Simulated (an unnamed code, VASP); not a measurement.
## RbZn: VASP beside the unnamed code

File INCAR:

```
  ALGO = Normal
  EDIFF = 1E-6
  EDIFFG = -0.04
  ENCUT = 600
  GGA = PE
  IBRION = 2
  ISIF = 3
  ISMEAR = 0
  LASPH = True
  LCHARG = False
  LREAL = False
  LWAVE = False
  NELM = 100
  NSW = 90
  PREC = Accurate
  SIGMA = 0.1
```

Contents of KPOINTS:

```
k-points
0
Gamma
  6 6 4
```

Contents of POSCAR:

```
RbZn
1.0
    3.5306149778      0.0000000000      0.0000000000
    0.0000000000      3.5306149778      0.0000000000
    0.0000000000      0.0000000000      4.6276274887
Rb Zn
1 1
Direct
    0.5000000000      0.5000000000      0.5000000000
    0.0000000000      0.0000000000      0.0000000000
```

Input for the unnamed code:

```yaml
crystal:
  lattice:
    - [3.5306149778, 0.0, 0.0]
    - [0.0, 3.5306149778, 0.0]
    - [0.0, 0.0, 4.6276274887]
  atoms:
    - { symbol: Rb, position: [0.5, 0.5, 0.5] }
    - { symbol: Zn, position: [0.0, 0.0, 0.0] }
basis:
  ecutwfc: 420
kpoints:
  mp_grid: { grid: [6, 6, 4] }
hamiltonian:
  xc: pbe
scf:
  occupations: { method: gaussian, width: 0.1 }
  lower_state_search: "off"
output:
  forces: true
  stress: true
  eigenvalues: true
relax:
  adjacent_minimum: "off"
  f_tol: 0.04
  max_steps: 70
  cell: { stress_tol: 0.4 }
```

Alike in both runs: task relaxation of cell and atoms; functional PBE; k mesh 6 × 6 × 4; occupations gaussian, width 0.1 eV; no spin polarisation.

```csv
,VASP,unnamed code
version,VASP 6.6.1,unnamed code
potentials or method,"VASP PAW PBE potentials, release 64 (Rb_sv, Zn)","scalar-relativistic, plane waves, PAW"
plane-wave cutoff (eV),600,420
valence electrons in the cell,21,21
```

```tsv
	VASP	unnamed code	unnamed code less VASP
gap on the k mesh at the Fermi level, each at its own relaxed structure (eV)	none	none	-
relaxed volume (Å³/atom)	42.57	42.18	-0.392
relaxed cell length with the largest relative difference (Å)	4.091	4.034	-0.0568
energy change over the relaxation (meV/atom)	-227	-228	-1.7
```

A gap of «none» marks a metal or a gap that the smearing closes.

Caveats: the volume moved by over 15 % (VASP).

Time and hardware:

|  | VASP | unnamed code |
| --- | --- | --- |
| wall time | not given | 37 s |
| run on | 1 core | 1 thread |
| processor | Intel Xeon Platinum 8559C (Emerald Rapids) | Intel Xeon Platinum 8488C (Sapphire Rapids) |
| launch command | `mpirun -np 1 vasp_std > vasp.out` | `dft run input.yaml --threads 1 --pin off --max-ram 2560MiB --backend cpu --events-out ev --progress --plain --runs-dir out` |

Each run was timed once on a shared host, so it is rough. The unnamed code's time covers its whole relaxation, of 14 steps. The unnamed code was a development build. These times show the scale of the cost.
